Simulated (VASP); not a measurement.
Here is the system:

```
CELL_PARAMETERS angstrom
      4.18510     0.00000     0.00000
      0.00000     4.18510     0.00000
      0.00000     0.00000     4.18510
ATOMIC_POSITIONS crystal
  Rb 0.00000 0.00000 0.00000
  V  0.50000 0.50000 0.50000
  F  0.00000 0.50000 0.50000
  F  0.50000 0.00000 0.50000
  F  0.50000 0.50000 0.00000
```

The numbers are results of r2SCAN meta-GGA, VASP's PBE PAW potentials (set 64) (plane waves; VASP), not measurements. Numerical set-up: 520 eV cut-off, 6×6×6 Γ-centred mesh, tetrahedra with Blöchl corrections, potentials Rb_sv V_sv F.

The cores are frozen, which limits the accuracy of field gradients. The run has a spin-polarised start. Other spin orders were not tried in this run.

**Question.** Give the principal components of the electric field gradient (V/Å²) and the asymmetry η at each nucleus.

**Answer.** 
```
atom    Vxx    Vyy   Vzz     η
----  -----  -----  ----  ----
Rb1     0.0    0.0   0.0     -
V2      0.0    0.0   0.0     -
F3    -38.2  -38.2  76.3  0.00
F4    -38.2  -38.2  76.3  0.00
F5    -38.2  -38.2  76.3  0.00
```

The structure comes from a computed database's RbVF3 entry (Pm-3m); how it stands against other phases isn't given here. It was relaxed first.
